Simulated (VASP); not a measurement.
OSZICAR of a VASP run on HgI2 (space group Cmc2_1):

File OSZICAR:
```
       N       E                     dE             d eps       ncg     rms          rms(c)
DAV:   1     0.321500677298E+03    0.32150E+03   -0.15983E+04 11556   0.384E+02
DAV:   2     0.920577341162E+01   -0.31229E+03   -0.28168E+03 13525   0.122E+02
DAV:   3    -0.861539573346E+01   -0.17821E+02   -0.17639E+02 13848   0.305E+01
DAV:   4    -0.884040976802E+01   -0.22501E+00   -0.22492E+00 13984   0.321E+00
DAV:   5    -0.884459818935E+01   -0.41884E-02   -0.41882E-02 13792   0.434E-01    0.105E+01
DAV:   6    -0.806021569665E+01    0.78438E+00   -0.34795E-01 13835   0.437E+00    0.840E+00
DAV:   7    -0.799473624303E+01    0.65479E-01   -0.22053E-01 13800   0.119E+00    0.360E+00
DAV:   8    -0.799294389747E+01    0.17923E-02   -0.50131E-02 13683   0.747E-01    0.786E-01
DAV:   9    -0.799254229670E+01    0.40160E-03   -0.27171E-03 13752   0.158E-01    0.284E-01
DAV:  10    -0.799270906655E+01   -0.16677E-03   -0.43142E-04 13259   0.480E-02    0.839E-02
DAV:  11    -0.799273314125E+01   -0.24075E-04   -0.84895E-05 13728   0.230E-02    0.637E-02
DAV:  12    -0.799273803255E+01   -0.48913E-05   -0.36429E-06 14227   0.495E-03    0.485E-02
DAV:  13    -0.799274375552E+01   -0.57230E-05   -0.69348E-06 12736   0.750E-03    0.511E-03
DAV:  14    -0.799274355380E+01    0.20172E-06   -0.16781E-07 14451   0.905E-04    0.290E-03
DAV:  15    -0.799274360642E+01   -0.52625E-07   -0.56576E-08 11616   0.493E-04
   1 F= -.98593536E+01 E0= -.98593536E+01  d E =-.555903E-19
 imaginary and real dielectric function
```

**Question.** Which electronic solver shows in the log?

**Answer.** It is blocked Davidson (ALGO = Normal, or the opening steps of other solvers). The INCAR had ALGO = Normal.

**Question.** Can the final energy be trusted as converged?

**Answer.** The run converged. It stopped with EDIFF = 1E-7, NELM = 100 (PBE GGA with D3 dispersion (Becke-Johnson damping), plane waves, VASP's PBE PAW potentials (set 64)). The dielectric response may not be converged in the k-mesh; for small gaps it tends to come out too large.

The structure comes from a measured HgI2 entry (Cmc2_1) of the Crystallography Open Database, whose conditions weren't checked. It was relaxed first.
